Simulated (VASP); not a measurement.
# LiAlH4 (P4/mmm) in VASP: single point with PBE

Aim: the single point of LiAlH4 with PBE.

All numbers are computed with VASP 6.6.1; they aren't measurements. Logs are shortened: lines on timing, memory, paths and dates and some standing lists are left out, and cuts for length are marked.

## (1) The cell of the first run

It takes space group P4/mmm (No. 123, tetragonal). Conventional cell: a = 3.322 Å, b = 3.322 Å, c = 5.775 Å, α = 90.00°, β = 90.00°, γ = 90.00°. Li (site symmetry 4/mmm) has 16 H at 2.61 to 3.33 Å and 4 Li at 3.32 Å within 3.4 Å. Al (site symmetry 4/mmm) has 6 H at 1.66 to 1.75 Å within 2.2 Å. H (site symmetry 4mm) has 1 Al at 1.75 Å and 1 H at 2.28 Å within 2.3 Å. Within 2.2 Å of H (site symmetry mmm) lie 2 Al at 1.66 Å.

## (2) Single point, PBE

Input file POSCAR:

```
LiAlH4
1.0
    3.3222990956      0.0000000000      0.0000000000
    0.0000000000      3.3222990956      0.0000000000
    0.0000000000      0.0000000000      5.7748313932
Li Al H
1 1 4
Direct
    0.5000000000      0.5000000000      0.5000000000
    0.0000000000      0.0000000000      0.0000000000
    0.0000000000      0.0000000000      0.6971753283
    0.5000000000      0.0000000000      0.0000000000
    0.0000000000      0.5000000000      0.0000000000
    0.0000000000      0.0000000000      0.3028246717
```

Input file INCAR.step1:

```
PREC     = Accurate       # precision mode
ENCUT    = 520            # plane-wave cutoff, eV
EDIFF    = 1E-6           # SCF threshold, eV
ISMEAR   = 0              # smearing method
SIGMA    = 0.02           # smearing width, eV
LREAL    = False          # projectors in reciprocal space
LASPH    = True           # aspherical terms in the spheres
NELM     = 100            # most SCF steps
ALGO     = Normal         # electronic algorithm
ISIF     = 2              # what is computed and relaxed
LWAVE    = False          # write WAVECAR
LCHARG   = True           # write CHGCAR
GGA      = PE             # functional
NBANDS   = 14             # bands
```

Input file KPOINTS.step1:

```
Automatic mesh
0
Gamma
  8 8 6
```

Input file INCAR.step2:

```
PREC     = Accurate       # precision mode
ENCUT    = 520            # plane-wave cutoff, eV
EDIFF    = 1E-6           # SCF threshold, eV
ISMEAR   = -5             # smearing method
SIGMA    = 0.02           # smearing width, eV
LREAL    = False          # projectors in reciprocal space
LASPH    = True           # aspherical terms in the spheres
NELM     = 100            # most SCF steps
ALGO     = Normal         # electronic algorithm
ISIF     = 2              # what is computed and relaxed
LWAVE    = False          # write WAVECAR
LCHARG   = False          # write CHGCAR
GGA      = PE             # functional
LORBIT   = 10             # projections on sites
NEDOS    = 1001           # points of the DOS
ICHARG   = 11             # starting density
```

Input file KPOINTS.step2:

```
Automatic mesh
0
Gamma
  12 12 9
```

Potentials or basis: VASP PAW PBE potentials, release 64 (Li_sv, Al, H).

Command:

```sh
$ cat potpaw_PBE.64/Li_sv/POTCAR potpaw_PBE.64/Al/POTCAR potpaw_PBE.64/H/POTCAR > POTCAR
$ cp INCAR.step1 INCAR
$ cp KPOINTS.step1 KPOINTS
$ mpirun -np 1 vasp_std > vasp.out
$ cp INCAR.step2 INCAR
$ cp KPOINTS.step2 KPOINTS
$ mpirun -np 1 vasp_std > vasp.out
```

OUTCAR:

```text
PREC = Accurate
   ENCUT = 520
   EDIFF = 1E-6
   ISMEAR = -5
   LREAL = False
   LASPH = True
   NELM = 100
   ISIF = 2
   GGA = PE
   LORBIT = 10
   ICHARG = 11

 ion  position               nearest neighbor table
   1  0.500  0.500  0.500-
   2  0.000  0.000  0.000-   4 1.66   5 1.66   5 1.66   4 1.66   3 1.75   6 1.75
   3  0.000  0.000  0.697-   2 1.75
   4  0.500  0.000  0.000-   2 1.66   2 1.66
   5  0.000  0.500  0.000-   2 1.66   2 1.66
   6  0.000  0.000  0.303-   2 1.75

  LATTYP: Found a simple tetragonal cell.
 ALAT       =     3.3222990956
 C/A-ratio  =     1.7382033426

  Lattice vectors:

 A1 = (   3.3222990956,   0.0000000000,   0.0000000000)
 A2 = (   0.0000000000,   3.3222990956,   0.0000000000)
 A3 = (   0.0000000000,   0.0000000000,   5.7748313932)

Analysis of symmetry for initial positions (statically):
=====================================================================
 Subroutine PRICEL returns:
 Original cell was already a primitive cell.

 Routine SETGRP: Setting up the symmetry group for a
 simple tetragonal supercell.

 Subroutine GETGRP returns: Found 16 space group operations
 (whereof 16 operations were pure point group operations)
 out of a pool of 16 trial point group operations.

The static configuration has the point symmetry D_4h.

Analysis of symmetry for dynamics (positions and initial velocities):
=====================================================================
 Subroutine PRICEL returns:
 Original cell was already a primitive cell.

 Routine SETGRP: Setting up the symmetry group for a
 simple tetragonal supercell.

 Subroutine GETGRP returns: Found 16 space group operations
 (whereof 16 operations were pure point group operations)
 out of a pool of 16 trial point group operations.

The dynamic configuration has the point symmetry D_4h.

 Subroutine INISYM returns: Found 16 space group operations
 (whereof 16 operations are pure point group operations),
 and found     1 'primitive' translations

----------------------------------------------------------------------------------------

                                     Primitive cell

  volume of cell :      63.7407

  direct lattice vectors                    reciprocal lattice vectors
     3.322299096  0.000000000  0.000000000     0.300996380  0.000000000  0.000000000
     0.000000000  3.322299096  0.000000000     0.000000000  0.300996380  0.000000000
     0.000000000  0.000000000  5.774831393     0.000000000  0.000000000  0.173165229

  length of vectors
     3.322299096  3.322299096  5.774831393     0.300996380  0.300996380  0.173165229

  position of ions in fractional coordinates (direct lattice)
     0.500000000  0.500000000  0.500000000
     0.000000000  0.000000000  0.000000000
     0.000000000  0.000000000  0.697175328
     0.500000000  0.000000000  0.000000000
     0.000000000  0.500000000  0.000000000
     0.000000000  0.000000000  0.302824672

  ion indices of the primitive-cell ions
   primitive index   ion index
                 1           1
                 2           2
                 3           3
                 4           4
                 5           5
                 6           6

----------------------------------------------------------------------------------------

 KPOINTS: Automatic mesh

Automatic generation of k-mesh.
 Grid dimensions read from file:
 generate k-points for:   12   12    9

 Generating k-lattice:

  Cartesian coordinates                     Fractional coordinates (reciprocal lattice)
     0.025083032  0.000000000  0.000000000     0.083333333  0.000000000  0.000000000
     0.000000000  0.025083032  0.000000000     0.000000000  0.083333333  0.000000000
     0.000000000  0.000000000  0.019240581     0.000000000  0.000000000  0.111111111

  Length of vectors
     0.025083032  0.025083032  0.019240581

  Shift w.r.t. Gamma in fractional coordinates (k-lattice)
     0.000000000  0.000000000  0.000000000

 TETIRR: Found   1950 inequivalent tetrahedra from     7776

 Subroutine IBZKPT returns following result:
 ===========================================

 Found    140 irreducible k-points:

 Following reciprocal coordinates:
            Coordinates               Weight
  0.000000  0.000000  0.000000      1.000000
  0.083333  0.000000  0.000000      4.000000
  0.166667  0.000000  0.000000      4.000000
  0.250000  0.000000  0.000000      4.000000
  0.333333  0.000000  0.000000      4.000000
  0.416667  0.000000  0.000000      4.000000
[... 16 lines left out ...]
  0.333333  0.333333  0.000000      4.000000
  0.416667  0.333333  0.000000      8.000000
 [... further k-points ...]
   k-points           NKPTS =    140   k-points in BZ     NKDIM =    140   number of bands    NBANDS=      9
   number of dos      NEDOS =   1001   number of ions     NIONS =      6
   total plane-waves  NPLWV =  37632
   dimension x,y,z NGX =    28 NGY =   28 NGZ =   48
   dimension x,y,z NGXF=    56 NGYF=   56 NGZF=   96
   ions per type =               1   1   4
   NGX,Y,Z   is equivalent  to a cutoff of  14.01, 14.01, 13.82 a.u.
   NGXF,Y,Z  is equivalent  to a cutoff of  28.02, 28.02, 27.64 a.u.
 SYSTEM =  unknown system
   PREC   = accura    normal or accurate (medium, high low for compatibility)
   ISTART =      0    job   : 0-new  1-cont  2-samecut
   ICHARG =     11    charge: 1-file 2-atom 10-const
   ISPIN  =      1    spin polarized calculation?
   LNONCOLLINEAR =      F non collinear calculations
   LSORBIT =      F    spin-orbit coupling
   LASPH  =      T    aspherical Exc in radial PAW
   ENCUT  =  520.0 eV  38.22 Ry    6.18 a.u.   6.18  6.18 10.74*2*pi/ulx,y,z
   NELM   =    100;   NELMIN=  2; NELMDL=  0     # of ELM steps
   EDIFF  = 0.1E-05   stopping-criterion for ELM
   LREAL  =      F    real-space projection
   EDIFFG = 0.1E-04   stopping-criterion for IOM
   NSW    =      0    number of steps for IOM
   IBRION =     -1    ionic relax: 0-MD 1-quasi-New 2-CG
   NFREE  =      0    steps in history (QN), initial steepest desc. (CG)
   ISIF   =      2    stress and relaxation
   ISYM   =      2    0-nonsym 1-usesym 2-fastsym
   POTIM  = 0.5000    time-step for ionic-motion
   TEBEG  =    0.0;   TEEND  =   0.0 temperature during run
   PSTRESS=    0.0 pullay stress
   NELECT =      10.0000    total number of electrons
   NUPDOWN=      -1.0000    fix difference up-down
   EMIN   =  10.00;   EMAX   =-10.00  energy-range for DOS
   EFERMI =   0.00;   METHOD = LEGACY
   ISMEAR =    -5;   SIGMA  =   0.02  broadening in eV -4-tet -1-fermi 0-gaus
   EFERMI_NEDOS =   21; number of points for ismear=-14 and -15
   IALGO  =     38    algorithm
   IMIX   =      4    mixing-type and parameters
     AMIX     =   0.40;   BMIX     =  1.00
     AMIX_MAG =   1.60;   BMIX_MAG =  1.00
  volume/ion in A,a.u.               =      10.62        71.69
  Fermi-wavevector in a.u.,A,eV,Ry     =   0.882950  1.668533 10.607102  0.779600
  Thomas-Fermi vector in A             =   2.003650
   LORBIT       =     10    0 simple, 1 ext, 2 COOP (PROOUT), +10 PAW based schemes
   GGA     = PE    functional components
   LHFCALC =     F    Hartree Fock is set to
   AEXX    =    0.0000 exact exchange contribution
   IVDW    =     0    specifies the selected vdW correction
   LEPSILON=     F    determine dielectric tensor
   LRPA    =     F    only Hartree local field effects (RPA)
 non-spin polarized calculation
 Fermi weights with tetrahedron method with Bloechl corrections
  energy-cutoff  :      520.00
  volume of cell :       63.74
 maximum number of plane-waves:      1744
 NGX is ok and might be reduce to    28

 number of electron       9.9999987 magnetization

 Free energy of the ion-electron system (eV)
  ---------------------------------------------------
  ext. energy  EPLUGINS =         0.00000000
  ---------------------------------------------------
  free energy    TOTEN  =       -19.16471987 eV

  energy without entropy =      -19.16471987  energy(sigma->0) =      -19.16471987

 E-fermi :   0.9614     XC(G=0):  -7.6644

 val. band max:        0.9411787062   @ k =   0.5000   0.0000   0.4444
 cond. band min:       2.8483034089   @ k =   0.5000   0.0000   0.4444
 fundamental gap:      1.9071247027
 Fermi energy:         0.9614472719

 k-point     1 :       0.0000    0.0000    0.0000
  band No.  band energies     occupation
      1     -46.6324      2.00000
      2      -7.9614      2.00000
      3      -2.6396      2.00000
      4      -2.0408      2.00000
      5       0.1660      2.00000
      6       6.4176      0.00000
      7       6.6087      0.00000
      8       6.6087      0.00000
      9       8.6188      0.00000

 k-point     2 :       0.0833    0.0000    0.0000
  band No.  band energies     occupation
      1     -46.6323      2.00000
      2      -7.8805      2.00000
      3      -2.5782      2.00000
      4      -2.0029      2.00000
      5      -0.0557      2.00000
      6       5.6625      0.00000
      7       6.6843      0.00000
      8       7.5612      0.00000
      9       8.2659      0.00000
[... 253 lines left out ...]
 k-point    24 :       0.4167    0.3333    0.0000
  band No.  band energies     occupation
      1     -46.6292      2.00000
      2      -4.9168      2.00000
      3      -3.1223      2.00000
      4      -1.6055      2.00000
      5      -0.8833      2.00000
      6       3.2107      0.00000
      7       4.9638      0.00000
      8       5.7493      0.00000
      9       5.8329      0.00000

 [... further k-points ...]

------------------------ aborting loop because EDIFF is reached ----------------------------------------

  FORCE on cell =-STRESS in cart. coord.  units (eV):
  Direction    XX          YY          ZZ          XY          YZ          ZX
  --------------------------------------------------------------------------------------
  -------------------------------------------------------------------------------------
  Total       -0.0588920     -0.0588920     -0.0491878      0.0000000     -0.0000000      0.0000000
  in kB       -1.4803010     -1.4803010     -1.2363790      0.0000000     -0.0000000      0.0000000
  external PRESSURE =      -1.3989937 kB  Pullay stress =       0.0000000 kB

 VOLUME and BASIS-vectors are now :
 -----------------------------------------------------------------------------
  energy-cutoff  :      520.00
  volume of cell :       63.74
      direct lattice vectors                 reciprocal lattice vectors
     3.322299096  0.000000000  0.000000000     0.300996380  0.000000000  0.000000000
     0.000000000  3.322299096  0.000000000     0.000000000  0.300996380  0.000000000
     0.000000000  0.000000000  5.774831393     0.000000000  0.000000000  0.173165229

 POSITION                                       TOTAL-FORCE (eV/Angst)
 -----------------------------------------------------------------------------------
      1.66115      1.66115      2.88742         0.000000     -0.000000     -0.000000
      0.00000      0.00000      0.00000         0.000000     -0.000000     -0.000000
      0.00000      0.00000      4.02607         0.000000      0.000000     -0.007102
      1.66115      0.00000      0.00000         0.000000     -0.000000     -0.000000
      0.00000      1.66115      0.00000         0.000000     -0.000000     -0.000000
      0.00000      0.00000      1.74876         0.000000     -0.000000      0.007102
 -----------------------------------------------------------------------------------
    total drift:                                0.000000      0.000000      0.000000

  FREE ENERGIE OF THE ION-ELECTRON SYSTEM (eV)
  ---------------------------------------------------
  free  energy   TOTEN  =       -19.1647198672 eV

  energy  without entropy=      -19.1647198672  energy(sigma->0) =      -19.16471987

 total charge

# of ion       s       p       d       tot
------------------------------------------
    1        1.993   0.015   0.000   2.009
    2        0.358   0.413   0.000   0.771
    3        0.542   0.004   0.000   0.546
    4        0.627   0.006   0.000   0.633
    5        0.627   0.006   0.000   0.633
    6        0.542   0.004   0.000   0.546
--------------------------------------------------
tot          4.689   0.448   0.000   5.138
```

It took 52 s on 1 thread of AMD EPYC 9R45 (Zen 5), shared host; peak memory 0.2 GiB.

Results:

| Quantity | Value |
| --- | --- |
| Valence electrons inside the program's atomic spheres | Li 2.01; Al 0.77; H 0.55, 0.63 (each value once) |

Caveat: the cutoff is under 1.25 times the usual one of these potentials, so pressure, stress and relaxed cells hold a basis-set (Pulay) error.
